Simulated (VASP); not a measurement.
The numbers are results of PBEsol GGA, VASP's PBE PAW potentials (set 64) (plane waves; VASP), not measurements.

VASP ran on this input.

**KPOINTS**
```
K-points
0
G
  8 8 8
0 0 0
```

### POSCAR
```
Na2O
1
    0.0000000000     2.7658664290     2.7658664290
    2.7658664290    -0.0000000000     2.7658664290
    2.7658664290     2.7658664290     0.0000000000
Na O
2 1
Direct
  0.2500000000   0.2500000000   0.2500000000
  0.7500000000   0.7500000000   0.7500000000
  0.0000000000   0.0000000000   0.0000000000
```

INCAR:
```
ALGO  =  Normal
EDIFF  =  1E-7
ENCUT  =  650
GGA  =  PS
IBRION  =  6
ISIF  =  3
ISMEAR  =  0
LASPH  =  .True.
LCHARG  =  .False.
LREAL  =  .False.
LWAVE  =  .False.
NELM  =  100
NFREE  =  2
NSW  =  1
POTIM  =  0.015
PREC  =  Accurate
SIGMA  =  0.05
SYSTEM  =  Na2O
```

POTCAR, in this order: Na_pv O (PBE.64 set). Program: vasp_std.

The resulting files:

### OSZICAR
```
...
DAV:   7    -0.116617536588E+02    0.23102E-06   -0.19555E-06  5130   0.172E-02    0.988E-04
DAV:   8    -0.116617536564E+02    0.24797E-08   -0.11526E-07  2430   0.318E-03
   8 F= -.11661754E+02 E0= -.11661754E+02  d E =-.776310E-20
       N       E                     dE             d eps       ncg     rms          rms(c)
DAV:   1    -0.116962132993E+02   -0.34460E-01   -0.12054E+00  4380   0.118E+01    0.140E+00
DAV:   2    -0.116745976330E+02    0.21616E-01   -0.21505E-02  4668   0.195E+00    0.846E-01
DAV:   3    -0.116616510511E+02    0.12947E-01   -0.99999E-03  4920   0.150E+00    0.660E-02
DAV:   4    -0.116617538816E+02   -0.10283E-03   -0.12009E-03  4368   0.388E-01    0.325E-02
DAV:   5    -0.116617534299E+02    0.45176E-06   -0.23461E-05  5776   0.717E-02    0.444E-03
DAV:   6    -0.116617531768E+02    0.25308E-06   -0.18608E-06  4626   0.141E-02    0.208E-03
DAV:   7    -0.116617532516E+02   -0.74793E-07   -0.10790E-07  3288   0.570E-03
   9 F= -.11661753E+02 E0= -.11661753E+02  d E =-.787417E-20
       N       E                     dE             d eps       ncg     rms          rms(c)
DAV:   1    -0.116707275708E+02   -0.89744E-02   -0.11487E+00  4344   0.119E+01    0.966E-01
DAV:   2    -0.116637732824E+02    0.69543E-02   -0.17004E-02  4704   0.171E+00    0.590E-01
DAV:   3    -0.116614642543E+02    0.23090E-02   -0.48315E-03  4896   0.117E+00    0.396E-02
DAV:   4    -0.116616118772E+02   -0.14762E-03   -0.76650E-04  4446   0.334E-01    0.235E-02
DAV:   5    -0.116617221962E+02   -0.11032E-03   -0.26026E-05  5082   0.590E-02    0.326E-03
DAV:   6    -0.116617458174E+02   -0.23621E-04   -0.13684E-06  4548   0.134E-02    0.160E-03
DAV:   7    -0.116617511980E+02   -0.53806E-05   -0.19621E-07  3700   0.635E-03    0.307E-04
DAV:   8    -0.116617530915E+02   -0.18935E-05   -0.35601E-08  2250   0.306E-03    0.109E-04
DAV:   9    -0.116617531328E+02   -0.41280E-07   -0.10160E-08  2256   0.126E-03
  10 F= -.11661753E+02 E0= -.11661753E+02  d E =-.797171E-20
       N       E                     dE             d eps       ncg     rms          rms(c)
DAV:   1    -0.116961693401E+02   -0.34416E-01   -0.12448E+00  4326   0.123E+01    0.140E+00
DAV:   2    -0.116746059288E+02    0.21563E-01   -0.21805E-02  4884   0.193E+00    0.846E-01
DAV:   3    -0.116616590284E+02    0.12947E-01   -0.10005E-02  4836   0.150E+00    0.672E-02
DAV:   4    -0.116617571310E+02   -0.98103E-04   -0.12036E-03  4302   0.385E-01    0.277E-02
DAV:   5    -0.116617527647E+02    0.43663E-05   -0.27150E-05  5690   0.702E-02    0.967E-03
DAV:   6    -0.116617530158E+02   -0.25116E-06   -0.26330E-06  4682   0.209E-02    0.271E-03
DAV:   7    -0.116617530667E+02   -0.50878E-07   -0.47062E-07  4330   0.851E-03
  11 F= -.11661753E+02 E0= -.11661753E+02  d E =-.778631E-20
       N       E                     dE             d eps       ncg     rms          rms(c)
DAV:   1    -0.116792881807E+02   -0.17535E-01   -0.10649E+00  4368   0.114E+01    0.965E-01
DAV:   2    -0.116691656000E+02    0.10123E-01   -0.16706E-02  4860   0.165E+00    0.590E-01
DAV:   3    -0.116617206888E+02    0.74449E-02   -0.49236E-03  4626   0.120E+00    0.378E-02
DAV:   4    -0.116617755932E+02   -0.54904E-04   -0.83197E-04  4656   0.353E-01    0.175E-02
DAV:   5    -0.116617576097E+02    0.17983E-04   -0.20567E-05  5338   0.545E-02    0.286E-03
DAV:   6    -0.116617544534E+02    0.31563E-05   -0.10034E-06  4692   0.107E-02    0.157E-03
DAV:   7    -0.116617538740E+02    0.57940E-06   -0.87241E-08  2676   0.388E-03    0.341E-04
DAV:   8    -0.116617535200E+02    0.35405E-06   -0.38464E-08  2268   0.216E-03    0.168E-04
DAV:   9    -0.116617534977E+02    0.22259E-07   -0.61807E-09  2244   0.108E-03
  12 F= -.11661753E+02 E0= -.11661753E+02  d E =-.797883E-20
       N       E                     dE             d eps       ncg     rms          rms(c)
DAV:   1    -0.116961342394E+02   -0.34381E-01   -0.12421E+00  4302   0.122E+01    0.140E+00
DAV:   2    -0.116746074497E+02    0.21527E-01   -0.22102E-02  4926   0.196E+00    0.846E-01
DAV:   3    -0.116616545232E+02    0.12953E-01   -0.99858E-03  4824   0.150E+00    0.659E-02
DAV:   4    -0.116617531896E+02   -0.98666E-04   -0.11582E-03  4356   0.378E-01    0.292E-02
DAV:   5    -0.116617531056E+02    0.84001E-07   -0.18956E-05  5924   0.704E-02    0.311E-03
DAV:   6    -0.116617530250E+02    0.80541E-07   -0.12964E-06  4512   0.122E-02    0.209E-03
DAV:   7    -0.116617531158E+02   -0.90753E-07   -0.96916E-08  3366   0.566E-03
  13 F= -.11661753E+02 E0= -.11661753E+02  d E =-.779739E-20
       N       E                     dE             d eps       ncg     rms          rms(c)
DAV:   1    -0.116663785389E+02   -0.46255E-02   -0.13675E+00  2912   0.119E+01    0.669E-01
DAV:   2    -0.116641574423E+02    0.22211E-02   -0.24501E-02  2978   0.180E+00    0.412E-01
DAV:   3    -0.116620912334E+02    0.20662E-02   -0.28959E-03  3050   0.860E-01    0.154E-02
DAV:   4    -0.116621704057E+02   -0.79172E-04   -0.51880E-04  2972   0.273E-01    0.110E-02
DAV:   5    -0.116621796727E+02   -0.92670E-05   -0.12320E-05  3078   0.390E-02    0.199E-03
DAV:   6    -0.116621817634E+02   -0.20907E-05   -0.72139E-07  3086   0.975E-03    0.871E-04
DAV:   7    -0.116621825933E+02   -0.82988E-06   -0.32220E-08  1498   0.260E-03    0.340E-04
DAV:   8    -0.116621833328E+02   -0.73957E-06   -0.18332E-08  1426   0.157E-03    0.871E-05
DAV:   9    -0.116621834066E+02   -0.73805E-07   -0.29544E-09  1432   0.877E-04
  14 F= -.11662183E+02 E0= -.11662183E+02  d E =-.585136E-12
       N       E                     dE             d eps       ncg     rms          rms(c)
DAV:   1    -0.116594790578E+02    0.27043E-02   -0.22367E+00  2978   0.116E+01    0.427E-02
DAV:   2    -0.116621232802E+02   -0.26442E-02   -0.26557E-02  2960   0.155E+00    0.195E-02
DAV:   3    -0.116621820554E+02   -0.58775E-04   -0.60838E-04  3160   0.249E-01    0.149E-02
DAV:   4    -0.116621827846E+02   -0.72922E-06   -0.21943E-05  3718   0.131E-01    0.428E-03
DAV:   5    -0.116621833503E+02   -0.56566E-06   -0.40529E-06  3696   0.256E-02    0.144E-03
DAV:   6    -0.116621833785E+02   -0.28225E-07   -0.17467E-07  1720   0.180E-02
  15 F= -.11662183E+02 E0= -.11662183E+02  d E =-.586470E-12
       N       E                     dE             d eps       ncg     rms          rms(c)
DAV:   1    -0.116598851845E+02    0.22982E-02   -0.21092E+00  1652   0.132E+01    0.133E-01
DAV:   2    -0.116622684590E+02   -0.23833E-02   -0.26486E-02  1808   0.184E+00    0.502E-02
DAV:   3    -0.116621971915E+02    0.71267E-04   -0.46754E-04  1970   0.246E-01    0.280E-02
DAV:   4    -0.116621622896E+02    0.34902E-04   -0.10197E-04  1844   0.999E-02    0.939E-03
DAV:   5    -0.116621624309E+02   -0.14130E-06   -0.19587E-05  1730   0.356E-02    0.668E-03
DAV:   6    -0.116621611855E+02    0.12454E-05   -0.16142E-06  1872   0.144E-02    0.120E-03
DAV:   7    -0.116621612465E+02   -0.60961E-07   -0.42044E-07  1718   0.558E-03
  16 F= -.11662161E+02 E0= -.11662161E+02  d E =-.591590E-12
       N       E                     dE             d eps       ncg     rms          rms(c)
DAV:   1    -0.116601504090E+02    0.20108E-02   -0.39884E+00  1652   0.121E+01    0.196E-01
DAV:   2    -0.116626224957E+02   -0.24721E-02   -0.35950E-02  1880   0.166E+00    0.941E-02
DAV:   3    -0.116622429465E+02    0.37955E-03   -0.11084E-03  1916   0.271E-01    0.488E-02
DAV:   4    -0.116621588092E+02    0.84137E-04   -0.28570E-04  1802   0.143E-01    0.189E-02
DAV:   5    -0.116621616506E+02   -0.28414E-05   -0.39698E-05  1748   0.537E-02    0.111E-02
DAV:   6    -0.116621615126E+02    0.13801E-06   -0.42459E-06  1866   0.212E-02    0.401E-03
DAV:   7    -0.116621613108E+02    0.20177E-06   -0.19780E-06  1724   0.118E-02    0.137E-03
DAV:   8    -0.116621613280E+02   -0.17161E-07   -0.75584E-08  1252   0.233E-03
  17 F= -.11662161E+02 E0= -.11662161E+02  d E =-.586619E-12
```

### OUTCAR
```
------------------------ aborting loop because EDIFF is reached ----------------------------------------
  FORCE on cell =-STRESS in cart. coord.  units (eV):
  Direction    XX          YY          ZZ          XY          YZ          ZX
  --------------------------------------------------------------------------------------
  Total       -0.0531042     -0.0518433     -0.0518433     -0.0000000      0.0000000      0.0000000
  in kB       -2.0105550     -1.9628147     -1.9628147     -0.0000000      0.0000000      0.0000000
  external PRESSURE =      -1.9787281 kB  Pullay stress =       0.0000000 kB
  volume of cell :       42.32
      direct lattice vectors                 reciprocal lattice vectors
     0.000000000  2.765866429  2.765866429    -0.180775179  0.180775179  0.180775179
     2.765866429  0.000000000  2.765866429     0.180775179 -0.180775179  0.180775179
     2.765866429  2.765866429  0.000000000     0.180775179  0.180775179 -0.180775179
 POSITION                                       TOTAL-FORCE (eV/Angst)
 -----------------------------------------------------------------------------------
      1.38293      1.38293      1.38293        -0.026040      0.000000      0.000000
      4.14880      4.14880      4.14880        -0.026040     -0.000000     -0.000000
     -0.01500      0.00000      0.00000         0.052079      0.000000      0.000000
 -----------------------------------------------------------------------------------
    total drift:                                0.000326      0.000000     -0.000000
  FREE ENERGIE OF THE ION-ELECTRON SYSTEM (eV)
  ---------------------------------------------------
  free  energy   TOTEN  =       -11.6621613280 eV

  energy  without entropy=      -11.6621613280  energy(sigma->0) =      -11.66216133

   1 f  =    8.451796 THz    53.104198 2PiTHz  281.921553 cm-1    34.953802 meV
             X         Y         Z           dx          dy          dz
      1.382933  1.382933  1.382933    -0.066956    0.352771   -0.001429
      4.148800  4.148800  4.148800    -0.066956    0.352771   -0.001429
      0.000000  0.000000  0.000000     0.160638   -0.846356    0.003428

   2 f  =    8.451796 THz    53.104198 2PiTHz  281.921553 cm-1    34.953802 meV
             X         Y         Z           dx          dy          dz
      1.382933  1.382933  1.382933     0.352682    0.066971    0.007941
      4.148800  4.148800  4.148800     0.352682    0.066971    0.007941
      0.000000  0.000000  0.000000    -0.846141   -0.160675   -0.019052

   3 f  =    8.451796 THz    53.104198 2PiTHz  281.921553 cm-1    34.953802 meV
             X         Y         Z           dx          dy          dz
      1.382933  1.382933  1.382933     0.008068    0.000078   -0.358981
      4.148800  4.148800  4.148800     0.008068    0.000078   -0.358981
      0.000000  0.000000  0.000000    -0.019357   -0.000186    0.861255

   4 f  =    7.171312 THz    45.058685 2PiTHz  239.209235 cm-1    29.658152 meV
             X         Y         Z           dx          dy          dz
      1.382933  1.382933  1.382933     0.642496   -0.295295    0.000000
      4.148800  4.148800  4.148800    -0.642496    0.295295   -0.000000
      0.000000  0.000000  0.000000     0.000000    0.000000    0.000000

   5 f  =    7.171312 THz    45.058685 2PiTHz  239.209235 cm-1    29.658152 meV
             X         Y         Z           dx          dy          dz
      1.382933  1.382933  1.382933     0.295295    0.642496    0.000000
      4.148800  4.148800  4.148800    -0.295295   -0.642496   -0.000000
      0.000000  0.000000  0.000000     0.000000   -0.000000    0.000000

   6 f  =    7.171312 THz    45.058685 2PiTHz  239.209235 cm-1    29.658152 meV
             X         Y         Z           dx          dy          dz
      1.382933  1.382933  1.382933     0.000000    0.000000   -0.707107
      4.148800  4.148800  4.148800    -0.000000    0.000000    0.707107
      0.000000  0.000000  0.000000     0.000000    0.000000    0.000000

   7 f/i=    0.002727 THz     0.017132 2PiTHz    0.090949 cm-1     0.011276 meV
             X         Y         Z           dx          dy          dz
      1.382933  1.382933  1.382933     0.085524    0.567432    0.204385
      4.148800  4.148800  4.148800     0.085524    0.567432    0.204385
      0.000000  0.000000  0.000000     0.071295    0.473025    0.170381

   8 f/i=    0.002727 THz     0.017132 2PiTHz    0.090949 cm-1     0.011276 meV
             X         Y         Z           dx          dy          dz
      1.382933  1.382933  1.382933    -0.040876   -0.200502    0.573755
      4.148800  4.148800  4.148800    -0.040876   -0.200502    0.573755
      0.000000  0.000000  0.000000    -0.034076   -0.167143    0.478296

   9 f/i=    0.002727 THz     0.017132 2PiTHz    0.090949 cm-1     0.011276 meV
             X         Y         Z           dx          dy          dz
      1.382933  1.382933  1.382933     0.601733   -0.094269    0.009927
      4.148800  4.148800  4.148800     0.601733   -0.094269    0.009927
      0.000000  0.000000  0.000000     0.501619   -0.078585    0.008275

 ELASTIC MODULI CONTR FROM IONIC RELAXATION (kBar)
 Direction    XX          YY          ZZ          XY          YZ          ZX
 --------------------------------------------------------------------------------
 XX          -0.0000      0.0000     -0.0000      0.0000      0.0000      0.0000
 YY           0.0000     -0.0000      0.0000     -0.0000     -0.0000     -0.0000
 ZZ          -0.0000      0.0000     -0.0000      0.0000      0.0000      0.0000
 XY           0.0000     -0.0000      0.0000    -10.9940     -0.0000     -0.0000
 YZ           0.0000     -0.0000      0.0000     -0.0000    -10.9940     -0.0000
 ZX           0.0000     -0.0000      0.0000     -0.0000     -0.0000    -10.9940
 --------------------------------------------------------------------------------

 TOTAL ELASTIC MODULI (kBar)
 Direction    XX          YY          ZZ          XY          YZ          ZX
 --------------------------------------------------------------------------------
 XX        1079.2425    188.8427    188.8427      0.0000      0.0000      0.0000
 YY         188.8427   1079.2425    188.8427     -0.0000      0.0000     -0.0000
 ZZ         188.8427    188.8427   1079.2425     -0.0000      0.0000      0.0000
 XY           0.0000     -0.0000     -0.0000    259.1675     -0.0000     -0.0000
 YZ           0.0000      0.0000      0.0000     -0.0000    259.1675     -0.0000
 ZX           0.0000     -0.0000      0.0000     -0.0000     -0.0000    259.1675
 --------------------------------------------------------------------------------
```
(Selected blocks of OUTCAR.)

The compound is Na2O in the antifluorite structure. It was relaxed first.
